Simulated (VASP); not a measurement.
A convergence study with VASP on CoSi$_{2}$ (fluorite): one setting is varied, all else stays as given below, so the limit is that of these other settings.

```
CELL_PARAMETERS angstrom
      0.00000     2.68000     2.68000
      2.68000     0.00000     2.68000
      2.68000     2.68000     0.00000
ATOMIC_POSITIONS crystal
  Co 0.00000 0.00000 0.00000
  Si 0.25000 0.25000 0.25000
  Si 0.75000 0.75000 0.75000
```

Method: LDA (Ceperley-Alder, Perdew-Zunger), VASP's LDA PAW potentials (set 64) (plane waves; VASP 6.6.1). The tightest run used: 550 eV cut-off, 19×19×19 Γ-centred mesh, tetrahedra with Blöchl corrections, potentials Co Si.

### Question
The settings run are 3×3×3 mesh; 4×4×4 mesh; 5×5×5 mesh; 6×6×6 mesh; 7×7×7 mesh; 8×8×8 mesh; 9×9×9 mesh; 10×10×10 mesh; 11×11×11 mesh; 12×12×12 mesh; 13×13×13 mesh; 14×14×14 mesh; 15×15×15 mesh; 16×16×16 mesh; 17×17×17 mesh; 18×18×18 mesh; 19×19×19 mesh. From which on does the stress (every component) stay within 0.2 GPa of the tightest run?

### Answer
From 7×7×7 mesh on: it is off by 0.03 there and by no more than 0.2 in any finer run, while 6×6×6 mesh is off by 0.24.
| setting | E (eV/atom) | pressure (GPa) | irreducible k-points | difference judged (GPa) |
|---|---|---|---|---|
| 3×3×3 mesh | -7.2705 | -7.58 | 4 | 1.11 |
| 4×4×4 mesh | -7.2836 | -8.41 | 8 | 0.28 |
| 5×5×5 mesh | -7.2982 | -8.94 | 10 | 0.25 |
| 6×6×6 mesh | -7.2911 | -8.93 | 16 | 0.24 |
| 7×7×7 mesh | -7.2956 | -8.72 | 20 | 0.03 |
| 8×8×8 mesh | -7.2915 | -8.85 | 29 | 0.16 |
| 9×9×9 mesh | -7.2928 | -8.83 | 35 | 0.13 |
| 10×10×10 mesh | -7.2931 | -8.69 | 47 | 0.01 |
| 11×11×11 mesh | -7.2931 | -8.71 | 56 | 0.02 |
| 12×12×12 mesh | -7.2931 | -8.74 | 72 | 0.05 |
| 13×13×13 mesh | -7.2926 | -8.72 | 84 | 0.02 |
| 14×14×14 mesh | -7.2930 | -8.70 | 104 | 0.01 |
| 15×15×15 mesh | -7.2930 | -8.76 | 120 | 0.07 |
| 16×16×16 mesh | -7.2929 | -8.77 | 145 | 0.08 |
| 17×17×17 mesh | -7.2929 | -8.75 | 165 | 0.06 |
| 18×18×18 mesh | -7.2930 | -8.75 | 195 | 0.05 |
| 19×19×19 mesh | -7.2930 | -8.70 | 220 | 0.00 |

The compound is CoSi2 in the fluorite structure. The cell was not relaxed at this level. The run is not spin-polarised, so no magnetic state was tried. The electron count is odd and the run is not spin-polarised, which forces a metal.
